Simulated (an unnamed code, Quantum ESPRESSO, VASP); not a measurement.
BeCo (Pm-3m, 2 atoms in the cell) computed with different codes at matched settings

Self-consistent single point.

```xyz
2
Lattice="2.5718 0.0000 0.0000 0.0000 2.5718 0.0000 0.0000 0.0000 2.5718" Properties=species:S:1:pos:R:3 pbc="T T T"
Be     0.0000     0.0000     0.0000
Co     1.2859     1.2859     1.2859
```
Moments meant for the start (each program seeds them in its own way; μB, in the order of the atoms Be Co): 0.0 3.0.

Shared settings, as the unnamed code writes them: kpoints.mp_grid.grid = 4 4 4; scf.occupations.method = fermi_dirac; scf.occupations.width = 0.0073 Ry. Potentials and cutoffs stand in the table.

```csv
code,model,pressure (GPa),cutoff
Quantum ESPRESSO,"PBEsol, PseudoDojo standard norm-conserving (PBESOL) pseudopotentials",-4.19,100 Ry
VASP,"PBEsol, VASP's PBE PAW potentials (set 64)",-4.42,300 eV
unnamed code,"PBEsol, PAW files made with PBE",-4.55,default
```

In both the unnamed code's and Quantum ESPRESSO's runs on the 4 4 4 mesh the starting moments vanished: they ended non-magnetic, which need not be the lowest state. The unnamed code warned that a starting moment was not kept.

The spread over the programs that give each value: pressure within 0.36 GPa.

The unnamed code's pressure is given at a fixed set of plane waves, as the other plane-wave codes print theirs; with its correction for the finite basis it is -4.47 GPa.

On the base mesh (9 9 9) the same programs gave: Quantum ESPRESSO pressure -0.92 GPa; the unnamed code pressure -1.32 GPa; VASP pressure -1.28 GPa.

The values differ from the base mesh's, so the mesh still matters here, for the magnetic state too: on 9 9 9, Quantum ESPRESSO and the unnamed code keep a small moment (0.33 and 0.31 μB per cell). The table compares the programs at equal settings, not at a converged mesh.

VASP's run is marked for a possible Pulay error in its stress at this cutoff; no cutoff test was made.

The starting cell comes from a database of computed structures (which also holds hypothetical and non-ambient phases and stackings), without a prior relaxation at this level.

Left out of this page: ABINIT, GPAW, Elk and SIESTA (not drawn, or without a comparable value).

Keys are those of the unnamed code.
